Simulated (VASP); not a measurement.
# Ta3Re (Fm-3m) in VASP: further runs

Runs on Ta3Re. Level: PBEsol. Tasks: single point, relaxation of cell and atoms.

All numbers are computed with VASP 6.6.1; they aren't measurements. Logs are shortened: lines on timing, memory, paths and dates and some standing lists are left out, and cuts for length are marked.

**1. The cell of the first run**

The structure is cubic, space group Fm-3m (No. 225). Conventional cell: a = 6.396 Å, b = 6.396 Å, c = 6.396 Å, α = 90.00°, β = 90.00°, γ = 90.00°. Within 3.7 Å of Re (site symmetry m-3m) lie 14 Ta at 2.77 to 3.20 Å. Ta (site symmetry m-3m) has 8 Ta at 2.77 Å and 6 Re at 3.20 Å within 3.7 Å. Within 3.7 Å of Ta (site symmetry -43m) lie 4 Re at 2.77 Å and 10 Ta at 2.77 to 3.20 Å.

**2. Single point, PBEsol**

INCAR

```
SYSTEM = Ta3Re
PREC = Accurate ; ENCUT = 520
EDIFF = 1E-6 ; ISMEAR = 1
SIGMA = 0.05 ; LREAL = .False.
LASPH = .True. ; NELM = 100
ALGO = Normal ; ISIF = 2
LWAVE = .False. ; LCHARG = .False.
GGA = PS ; NBANDS = 28
```

KPOINTS

```
regular mesh
0
Gamma
  7 7 7
  0 0 0
```

POSCAR

```
Ta3Re
1.0
    0.0000000000      3.1980580260      3.1980580260
    3.1980580260      0.0000000000      3.1980580260
    3.1980580260      3.1980580260      0.0000000000
Re Ta
1 3
Direct
    0.0000000000      0.0000000000      0.0000000000
    0.5000000000      0.5000000000      0.5000000000
    0.2500000000      0.2500000000      0.2500000000
    0.7500000000      0.7500000000      0.7500000000
```

Potentials or basis: VASP PAW PBE potentials, release 64 (Re, Ta_pv).

Launch:

```sh
$ cat potpaw_PBE.64/Re/POTCAR potpaw_PBE.64/Ta_pv/POTCAR > POTCAR
$ mpirun -np 1 vasp_std > vasp.out
```

OUTCAR:

```text
SYSTEM = Ta3Re
   PREC = Accurate
   ENCUT = 520
   EDIFF = 1E-6
   ISMEAR = 1
   LREAL = .False.
   LASPH = .True.
   NELM = 100
   ISIF = 2
   GGA = PS

 ion  position               nearest neighbor table
   1  0.000  0.000  0.000-   4 2.77   4 2.77   4 2.77   3 2.77   4 2.77   3 2.77   3 2.77   3 2.77
                             2 3.20   2 3.20   2 3.20   2 3.20   2 3.20   2 3.20
   2  0.500  0.500  0.500-   3 2.77   3 2.77   3 2.77   3 2.77   4 2.77   4 2.77   4 2.77   4 2.77
                             1 3.20   1 3.20   1 3.20   1 3.20   1 3.20   1 3.20
   3  0.250  0.250  0.250-   1 2.77   1 2.77   1 2.77   1 2.77   2 2.77   2 2.77   2 2.77   2 2.77
                             4 3.20   4 3.20   4 3.20   4 3.20   4 3.20   4 3.20
   4  0.750  0.750  0.750-   2 2.77   2 2.77   2 2.77   1 2.77   2 2.77   1 2.77   1 2.77   1 2.77
                             3 3.20   3 3.20   3 3.20   3 3.20   3 3.20   3 3.20

  LATTYP: Found a face centered cubic cell.
 ALAT       =     6.3961160520

  Lattice vectors:

 A1 = (   0.0000000000,   3.1980580260,   3.1980580260)
 A2 = (   3.1980580260,   0.0000000000,   3.1980580260)
 A3 = (   3.1980580260,   3.1980580260,   0.0000000000)

Analysis of symmetry for initial positions (statically):
=====================================================================
 Subroutine PRICEL returns:
 Original cell was already a primitive cell.

 Routine SETGRP: Setting up the symmetry group for a
 face centered cubic supercell.

 Subroutine GETGRP returns: Found 48 space group operations
 (whereof 48 operations were pure point group operations)
 out of a pool of 48 trial point group operations.

The static configuration has the point symmetry O_h .

Analysis of symmetry for dynamics (positions and initial velocities):
=====================================================================
 Subroutine PRICEL returns:
 Original cell was already a primitive cell.

 Routine SETGRP: Setting up the symmetry group for a
 face centered cubic supercell.

 Subroutine GETGRP returns: Found 48 space group operations
 (whereof 48 operations were pure point group operations)
 out of a pool of 48 trial point group operations.

The dynamic configuration has the point symmetry O_h .

 Subroutine INISYM returns: Found 48 space group operations
 (whereof 48 operations are pure point group operations),
 and found     1 'primitive' translations

----------------------------------------------------------------------------------------

                                     Primitive cell

  volume of cell :      65.4168

  direct lattice vectors                    reciprocal lattice vectors
     0.000000000  3.198058026  3.198058026    -0.156344881  0.156344881  0.156344881
     3.198058026  0.000000000  3.198058026     0.156344881 -0.156344881  0.156344881
     3.198058026  3.198058026  0.000000000     0.156344881  0.156344881 -0.156344881

  length of vectors
     4.522737034  4.522737034  4.522737034     0.270797277  0.270797277  0.270797277

  position of ions in fractional coordinates (direct lattice)
     0.000000000  0.000000000  0.000000000
     0.500000000  0.500000000  0.500000000
     0.250000000  0.250000000  0.250000000
     0.750000000  0.750000000  0.750000000

  ion indices of the primitive-cell ions
   primitive index   ion index
                 1           1
                 2           2
                 3           3
                 4           4

----------------------------------------------------------------------------------------

 KPOINTS: regular mesh

Automatic generation of k-mesh.
 Grid dimensions read from file:
 generate k-points for:    7    7    7

 Generating k-lattice:

  Cartesian coordinates                     Fractional coordinates (reciprocal lattice)
    -0.022334983  0.022334983  0.022334983     0.142857143  0.000000000  0.000000000
     0.022334983 -0.022334983  0.022334983     0.000000000  0.142857143  0.000000000
     0.022334983  0.022334983 -0.022334983     0.000000000  0.000000000  0.142857143

  Length of vectors
     0.038685325  0.038685325  0.038685325

  Shift w.r.t. Gamma in fractional coordinates (k-lattice)
     0.000000000  0.000000000  0.000000000

 Subroutine IBZKPT returns following result:
 ===========================================

 Found     20 irreducible k-points:

 Following reciprocal coordinates:
            Coordinates               Weight
  0.000000  0.000000  0.000000      1.000000
  0.142857  0.000000  0.000000      8.000000
  0.285714  0.000000  0.000000      8.000000
  0.428571  0.000000  0.000000      8.000000
  0.142857  0.142857  0.000000      6.000000
  0.285714  0.142857  0.000000     24.000000
[... 12 lines left out ...]
 -0.428571  0.428571  0.142857     24.000000
 -0.285714  0.428571  0.142857     24.000000
   k-points           NKPTS =     20   k-points in BZ     NKDIM =     20   number of bands    NBANDS=     28
   number of dos      NEDOS =    301   number of ions     NIONS =      4
   total plane-waves  NPLWV =  46656
   dimension x,y,z NGX =    36 NGY =   36 NGZ =   36
   dimension x,y,z NGXF=    72 NGYF=   72 NGZF=   72
   ions per type =               1   3
   NGX,Y,Z   is equivalent  to a cutoff of  13.23, 13.23, 13.23 a.u.
   NGXF,Y,Z  is equivalent  to a cutoff of  26.47, 26.47, 26.47 a.u.
 SYSTEM =  Ta3Re
   PREC   = accura    normal or accurate (medium, high low for compatibility)
   ISTART =      0    job   : 0-new  1-cont  2-samecut
   ICHARG =      2    charge: 1-file 2-atom 10-const
   ISPIN  =      1    spin polarized calculation?
   LNONCOLLINEAR =      F non collinear calculations
   LSORBIT =      F    spin-orbit coupling
   LASPH  =      T    aspherical Exc in radial PAW
   ENCUT  =  520.0 eV  38.22 Ry    6.18 a.u.   8.41  8.41  8.41*2*pi/ulx,y,z
   NELM   =    100;   NELMIN=  2; NELMDL= -5     # of ELM steps
   EDIFF  = 0.1E-05   stopping-criterion for ELM
   LREAL  =      F    real-space projection
   EDIFFG = 0.1E-04   stopping-criterion for IOM
   NSW    =      0    number of steps for IOM
   IBRION =     -1    ionic relax: 0-MD 1-quasi-New 2-CG
   NFREE  =      0    steps in history (QN), initial steepest desc. (CG)
   ISIF   =      2    stress and relaxation
   ISYM   =      2    0-nonsym 1-usesym 2-fastsym
   POTIM  = 0.5000    time-step for ionic-motion
   TEBEG  =    0.0;   TEEND  =   0.0 temperature during run
   PSTRESS=    0.0 pullay stress
   NELECT =      40.0000    total number of electrons
   NUPDOWN=      -1.0000    fix difference up-down
   EMIN   =  10.00;   EMAX   =-10.00  energy-range for DOS
   EFERMI =   0.00;   METHOD = LEGACY
   ISMEAR =     1;   SIGMA  =   0.05  broadening in eV -4-tet -1-fermi 0-gaus
   EFERMI_NEDOS =   21; number of points for ismear=-14 and -15
   IALGO  =     38    algorithm
   IMIX   =      4    mixing-type and parameters
     AMIX     =   0.40;   BMIX     =  1.00
     AMIX_MAG =   1.60;   BMIX_MAG =  1.00
  volume/ion in A,a.u.               =      16.35       110.36
  Fermi-wavevector in a.u.,A,eV,Ry     =   1.389521  2.625814 26.269707  1.930769
  Thomas-Fermi vector in A             =   2.513544
   LORBIT       =      0    0 simple, 1 ext, 2 COOP (PROOUT), +10 PAW based schemes
   GGA     = PS    functional components
   LHFCALC =     F    Hartree Fock is set to
   AEXX    =    0.0000 exact exchange contribution
   IVDW    =     0    specifies the selected vdW correction
   LEPSILON=     F    determine dielectric tensor
   LRPA    =     F    only Hartree local field effects (RPA)
 non-spin polarized calculation
 Methfessel and Paxton  Order N= 1 SIGMA  =   0.05
  energy-cutoff  :      520.00
  volume of cell :       65.42
 maximum number of plane-waves:      1807
 NGX is ok and might be reduce to    36
   NGX = 17   NGY = 17   NGZ = 17

 number of electron      39.9999999 magnetization

 Free energy of the ion-electron system (eV)
  ---------------------------------------------------
  ext. energy  EPLUGINS =         0.00000000
  ---------------------------------------------------
  free energy    TOTEN  =       -51.89476417 eV

  energy without entropy =      -51.89362882  energy(sigma->0) =      -51.89438572

 E-fermi :   6.2944     XC(G=0): -13.2346

 val. band max:        6.2915503187   @ k =  -0.4286   0.4286   0.1429
 cond. band min:       6.3209663098   @ k =  -0.4286   0.4286   0.1429
 fundamental gap:      0.0294159910
 Fermi energy:         6.2943559520

 k-point     1 :       0.0000    0.0000    0.0000
  band No.  band energies     occupation
      1     -27.5166      2.00000
      2     -27.5166      2.00000
      3     -27.5166      2.00000
      4     -27.4269      2.00000
      5     -27.4269      2.00000
      6     -27.4269      2.00000
[... 20 lines left out ...]
     27      11.7525      0.00000
     28      12.9414      0.00000

 k-point     2 :       0.1429    0.0000    0.0000
  band No.  band energies     occupation
      1     -27.5987      2.00000
      2     -27.5684      2.00000
      3     -27.5684      2.00000
      4     -27.3801      2.00000
      5     -27.3801      2.00000
      6     -27.3079      2.00000
[... 20 lines left out ...]
     27      11.4940      0.00000
     28      11.4944      0.00000

 k-point     3 :       0.2857    0.0000    0.0000
  band No.  band energies     occupation
      1     -27.6339      2.00000
      2     -27.6339      2.00000
      3     -27.6277      2.00000
      4     -27.3266      2.00000
      5     -27.3266      2.00000
      6     -27.2389      2.00000
[... 20 lines left out ...]
     27      10.9750      0.00000
     28      10.9780      0.00000

 k-point     4 :       0.4286    0.0000    0.0000
  band No.  band energies     occupation
      1     -27.6720      2.00000
      2     -27.6720      2.00000
      3     -27.5981      2.00000
      4     -27.2989      2.00000
      5     -27.2989      2.00000
      6     -27.2882      2.00000
[... 20 lines left out ...]
     27      10.7152      0.00000
     28      10.7255      0.00000

 k-point     5 :       0.1429    0.1429    0.0000
  band No.  band energies     occupation
      1     -27.6327      2.00000
      2     -27.6327      2.00000
      3     -27.5132      2.00000
      4     -27.3709      2.00000
      5     -27.3196      2.00000
      6     -27.3196      2.00000
[... 20 lines left out ...]
     27      11.1505      0.00000
     28      11.2492      0.00000

 k-point     6 :       0.2857    0.1429    0.0000
  band No.  band energies     occupation
      1     -27.6930      2.00000
      2     -27.6827      2.00000
      3     -27.5474      2.00000
      4     -27.3242      2.00000
      5     -27.2705      2.00000
      6     -27.2412      2.00000
[... 339 lines left out ...]
      5     -27.2708      2.00000
      6     -27.1888      2.00000
[... 20 lines left out ...]
     27      10.5060      0.00000
     28      11.0179      0.00000

 k-point    18 :      -0.4286    0.2857    0.1429
  band No.  band energies     occupation
      1     -27.7891      2.00000
      2     -27.6578      2.00000
      3     -27.6004      2.00000
      4     -27.3693      2.00000
      5     -27.2195      2.00000
      6     -27.1762      2.00000
[... 20 lines left out ...]
     27      10.6282      0.00000
     28      10.9208      0.00000

 k-point    19 :      -0.4286    0.4286    0.1429
  band No.  band energies     occupation
      1     -27.8401      2.00000
      2     -27.7477      2.00000
      3     -27.4953      2.00000
      4     -27.3728      2.00000
      5     -27.1578      2.00000
      6     -27.1460      2.00000
[... 20 lines left out ...]
     27      10.7119      0.00000
     28      11.1150      0.00000

 k-point    20 :      -0.2857    0.4286    0.1429
  band No.  band energies     occupation
      1     -27.8433      2.00000
      2     -27.6715      2.00000
      3     -27.5417      2.00000
      4     -27.4423      2.00000
      5     -27.1680      2.00000
      6     -27.1390      2.00000
[... 20 lines left out ...]
     27      10.8540      0.00000
     28      11.1264      0.00000

------------------------ aborting loop because EDIFF is reached ----------------------------------------

  FORCE on cell =-STRESS in cart. coord.  units (eV):
  Direction    XX          YY          ZZ          XY          YZ          ZX
  --------------------------------------------------------------------------------------
  -------------------------------------------------------------------------------------
  Total        1.6880951      1.6880951      1.6880951      0.0000000      0.0000000     -0.0000000
  in kB       41.3445704     41.3445704     41.3445704      0.0000000      0.0000000     -0.0000000
  external PRESSURE =      41.3445704 kB  Pullay stress =       0.0000000 kB

 VOLUME and BASIS-vectors are now :
 -----------------------------------------------------------------------------
  energy-cutoff  :      520.00
  volume of cell :       65.42
      direct lattice vectors                 reciprocal lattice vectors
     0.000000000  3.198058026  3.198058026    -0.156344881  0.156344881  0.156344881
     3.198058026  0.000000000  3.198058026     0.156344881 -0.156344881  0.156344881
     3.198058026  3.198058026  0.000000000     0.156344881  0.156344881 -0.156344881

 POSITION                                       TOTAL-FORCE (eV/Angst)
 -----------------------------------------------------------------------------------
      0.00000      0.00000      0.00000         0.000000      0.000000      0.000000
      3.19806      3.19806      3.19806         0.000000      0.000000      0.000000
      1.59903      1.59903      1.59903         0.000000      0.000000      0.000000
      4.79709      4.79709      4.79709        -0.000000     -0.000000     -0.000000
 -----------------------------------------------------------------------------------
    total drift:                                0.000000      0.000000      0.000000

  FREE ENERGIE OF THE ION-ELECTRON SYSTEM (eV)
  ---------------------------------------------------
  free  energy   TOTEN  =       -51.8947641696 eV

  energy  without entropy=      -51.8936288228  energy(sigma->0) =      -51.89438572
```

Wall time 26 s (1 thread of Intel Xeon Platinum 8559C (Emerald Rapids), shared host); peak memory 0.21 GiB.

What came out:

```
Free energy            : -51.8948 eV
Pressure               : 4.1 GPa
Band gap on the k mesh : zero (band 20 reaches 7.59 eV, above the bottom of band 21 at 5.08 eV)
```

Levels at points of the mesh, in eV from the Fermi level:
```csv
k point,band 16,band 17,band 18,band 19,band 20,band 21,band 22,band 23,band 24,band 25
"(0.00, 0.00, 0.00)",-1.66,-1.66,-1.66,0.16,0.16,0.16,2.68,2.68,4.85,4.85
```

Caveat: the PAW data sets were made with another functional, which shifts forces and pressure a little; spin-orbit coupling is left out, which moves the levels of the heavy elements.

**3. Single point, PBEsol**

This run uses another cell than the first one, of 16.60 Å³/atom, 1.015 times its volume.

INCAR

```
PREC = Accurate
ENCUT = 520
EDIFF = 1E-6
ISMEAR = 1
SIGMA = 0.05
LREAL = F
LASPH = T
NELM = 80
ALGO = Normal
ISIF = 2
LWAVE = F
LCHARG = F
GGA = PS
NBANDS = 28
```

KPOINTS

```
regular mesh
0
Gamma
  7 7 7
```

POSCAR

```
Ta3Re
1.0
    0.0000000000      3.2142101082      3.2142101082
    3.2142101082      0.0000000000      3.2142101082
    3.2142101082      3.2142101082      0.0000000000
Re Ta
1 3
Direct
    0.0000000000      0.0000000000      0.0000000000
    0.5000000000      0.5000000000      0.5000000000
    0.2500000000      0.2500000000      0.2500000000
    0.7500000000      0.7500000000      0.7500000000
```

Potentials or basis: VASP PAW PBE potentials, release 64 (Re, Ta_pv).

Launch:

```sh
$ cat potpaw_PBE.64/Re/POTCAR potpaw_PBE.64/Ta_pv/POTCAR > POTCAR
$ mpirun -np 1 vasp_std > vasp.out
```

Run time: 25 s. Hardware: 1 thread of Intel Xeon Platinum 8559C (Emerald Rapids), shared host; peak memory 0.21 GiB.

Results (log left out):

```
Free energy            : -51.9085 eV
Pressure               : 0.2 GPa
Band gap on the k mesh : zero (band 20 reaches 7.43 eV, above the bottom of band 21 at 4.97 eV)
```

Levels at points of the mesh, in eV from the Fermi level:
| k point | band 18 | band 19 | band 20 | band 21 | band 22 | band 23 |
| --- | --- | --- | --- | --- | --- | --- |
| (0.00, 0.00, 0.00) | -1.64 | 0.17 | 0.17 | 0.17 | 2.64 | 2.64 |

Caveat: the PAW data sets were made with another functional, which shifts forces and pressure a little; spin-orbit coupling is left out, which moves the levels of the heavy elements.

(Continued in part 2 of 2.)
